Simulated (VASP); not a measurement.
VASP input:

INCAR:
```
SYSTEM = InP
PREC = Accurate
ENCUT = 400
EDIFF = 1E-6
NELM = 100
ALGO = Normal
LREAL = .FALSE.
LASPH = .TRUE.
ISMEAR = 0
SIGMA = 0.05
GGA = PE
LMAXMIX = 4
LWAVE = .FALSE.
LCHARG = .FALSE.
ISIF = 2
```

File POSCAR:
```
InP
1
    0.0000000000     2.9350000000     2.9350000000
    2.9350000000     0.0000000000     2.9350000000
    2.9350000000     2.9350000000     0.0000000000
In P
1 1
Direct
  0.0000000000   0.0000000000   0.0000000000
  0.2500000000   0.2500000000   0.2500000000
```

KPOINTS:
```
Automatic mesh
0
Monkhorst-Pack
6 5 3
0 0 0
```

POTCAR, in this order: In_d P (PBE.64 set). Program: vasp_std.

Output of the run:

standard output:
```
 POSCAR found type information on POSCAR InP
 POSCAR found :  2 types and       2 ions
 Reading from existing POTCAR
 Reading from existing POTCAR
 LDA part: xc-table for (Slater+PW92), standard interpolation

 -----------------------------------------------------------------------------
|                                                                             |
|           W    W    AA    RRRRR   N    N  II  N    N   GGGG   !!!           |
|           W    W   A  A   R    R  NN   N  II  NN   N  G    G  !!!           |
|           W    W  A    A  R    R  N N  N  II  N N  N  G       !!!           |
|           W WW W  AAAAAA  RRRRR   N  N N  II  N  N N  G  GGG   !            |
|           WW  WW  A    A  R   R   N   NN  II  N   NN  G    G                |
|           W    W  A    A  R    R  N    N  II  N    N   GGGG   !!!           |
|                                                                             |
|     Your reciprocal lattice and k-lattice belong to different lattice       |
|     classes:                                                                |
|                                                                             |
|        The reciprocal lattice is body-centered cubic,                       |
|        whereas your k-lattice is triclinic.                                 |
|                                                                             |
|     Results are often still useful ...                                      |
|                                                                             |
 -----------------------------------------------------------------------------

 POSCAR, INCAR and KPOINTS ok, starting setup
 WAVECAR not read
 entering main loop
       N       E                     dE             d eps       ncg     rms          rms(c)
DAV:   1     0.104850916046E+03    0.10485E+03   -0.74361E+03  1178   0.129E+03
DAV:   2    -0.144543106843E+01   -0.10630E+03   -0.10287E+03  1240   0.297E+02
DAV:   3    -0.856933535116E+01   -0.71239E+01   -0.70673E+01  1550   0.854E+01
DAV:   4    -0.874947967112E+01   -0.18014E+00   -0.18007E+00  1445   0.151E+01
DAV:   5    -0.875679229556E+01   -0.73126E-02   -0.73124E-02  1737   0.255E+00    0.566E+00
DAV:   6    -0.835047162902E+01    0.40632E+00   -0.77293E-01  1729   0.160E+01    0.348E+00
DAV:   7    -0.832200657541E+01    0.28465E-01   -0.21329E-01  1560   0.397E+00    0.127E+00
DAV:   8    -0.832242882739E+01   -0.42225E-03   -0.18195E-02  1458   0.199E+00    0.382E-01
DAV:   9    -0.832321025365E+01   -0.78143E-03   -0.24996E-03  1503   0.772E-01    0.205E-01
DAV:  10    -0.832325372425E+01   -0.43471E-04   -0.23369E-04  1585   0.131E-01    0.146E-01
DAV:  11    -0.832330047409E+01   -0.46750E-04   -0.29527E-05  1390   0.437E-02    0.642E-02
DAV:  12    -0.832332224057E+01   -0.21766E-04   -0.60213E-05  1280   0.131E-01    0.231E-02
DAV:  13    -0.832332247363E+01   -0.23306E-06   -0.26476E-06  1502   0.163E-02
   1 F= -.83233225E+01 E0= -.83233225E+01  d E =-.668825E-17
```

### OUTCAR
```
------------------------ aborting loop because EDIFF is reached ----------------------------------------
  FORCE on cell =-STRESS in cart. coord.  units (eV):
  Direction    XX          YY          ZZ          XY          YZ          ZX
  --------------------------------------------------------------------------------------
  Total        0.9830300      0.9830300      0.9830300      0.0000000     -0.0000000     -0.0000000
  in kB       31.1474883     31.1474883     31.1474883      0.0000000     -0.0000000     -0.0000000
  external PRESSURE =      31.1474883 kB  Pullay stress =       0.0000000 kB
  volume of cell :       50.57
      direct lattice vectors                 reciprocal lattice vectors
     0.000000000  2.935000000  2.935000000    -0.170357751  0.170357751  0.170357751
     2.935000000  0.000000000  2.935000000     0.170357751 -0.170357751  0.170357751
     2.935000000  2.935000000  0.000000000     0.170357751  0.170357751 -0.170357751
  FREE ENERGIE OF THE ION-ELECTRON SYSTEM (eV)
  ---------------------------------------------------
  free  energy   TOTEN  =        -8.3233224736 eV

  energy  without entropy=       -8.3233224736  energy(sigma->0) =       -8.32332247
```
(Selected blocks of OUTCAR.)

Task: Read input and log: which fault does this run have?
(A) fractional coordinates stand under the word Cartesian
(B) LSORBIT needs the non-collinear program vasp_ncl
(C) the mesh has unequal divisions along equivalent axes and breaks the lattice's symmetry
(D) selective dynamics freezes every atom

Result: C, the mesh has unequal divisions along equivalent axes and breaks the lattice's symmetry. The run ends without an error. Against the sound run, the energy per atom (σ→0) rises by 0.026 eV/atom; the pressure rises by 0.20 GPa; the band gap read off the mesh points goes up by 0.75 eV. The bands themselves have not opened: the Monkhorst-Pack mesh with 6 divisions along the first axis misses Γ, where InP has its direct gap, while the Γ-centred mesh includes it.

To mend it, correct KPOINTS.
KPOINTS:
```
Automatic mesh
0
Gamma
6 6 6
0 0 0
```
The mended run (PBE GGA, plane waves, VASP's PBE PAW potentials (set 64)) converges, and its OSZICAR ends with
```
   1 F= -.83746289E+01 E0= -.83746289E+01  d E =-.786202E-13
```

The compound is InP in the zinc blende structure. The cell was not relaxed at this level.
